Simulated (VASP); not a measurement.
Wanted: the native input for a VASP 6.6.1 run.

* Task: relaxation of cell and atoms
* Functional: PBE
* Potentials or basis: VASP PAW PBE potentials, release 64 (Rb_sv, Pd)
* Cutoff: 600 eV
* k mesh: 8 × 8 × 8
* Occupations: methfessel-paxton, width 0.2 eV
* Spin: no spin polarisation
* Further INCAR settings: ALGO = Normal; EDIFF = 1e-06; IBRION = 2; EDIFFG = -0.02; NSW = 40; ISIF = 3

The structure of RbPd lies in POSCAR:

```
RbPd
1.0
    0.0000000000      3.0967619400      3.0967619400
    3.0967619400      0.0000000000      3.0967619400
    3.0967619400      3.0967619400      0.0000000000
Rb Pd
1 1
Direct
    0.5000000000      0.5000000000      0.5000000000
    0.0000000000      0.0000000000      0.0000000000
```

The cell was built by a generator and needn't be a form met in nature.

The input as run:

INCAR

```
SYSTEM = RbPd
PREC = Accurate
ENCUT = 600
EDIFF = 1E-6
ISMEAR = 1
SIGMA = 0.2
LREAL = .False.
LASPH = .True.
NELM = 80
ALGO = Normal
ISIF = 3
LWAVE = .False.
LCHARG = .False.
GGA = PE
IBRION = 2
NSW = 40
EDIFFG = -0.02
```

KPOINTS

```
regular mesh
0
Gamma
  8 8 8
  0 0 0
```

Potentials or basis: VASP PAW PBE potentials, release 64 (Rb_sv, Pd).

Run with:

```sh
$ cat potpaw_PBE.64/Rb_sv/POTCAR potpaw_PBE.64/Pd/POTCAR > POTCAR
$ mpirun -np 1 vasp_std > vasp.out
```

Results of the run:

The relaxed volume is 37.41 Å³/atom, the relaxed cell is a = 4.730 Å, b = 4.730 Å, c = 4.730 Å, α = 60.00°, β = 60.00°, γ = 60.00° and the space group after relaxing (to 0.05 Å) is Fm-3m (No. 225). The energy gained by relaxing is 78.6 meV/atom and the ionic steps are 4. The pressure after relaxing is 0.1 GPa and the band gap on the k mesh is none (metal or under the smearing width).

Caveat: the volume moved by over 15 % at a fixed basis, so the end points are rough.

Run time: 82 s on 1 thread of Intel(R) Xeon(R) Platinum 8488C (Sapphire Rapids), on a shared host, peak memory 0.22 GiB.
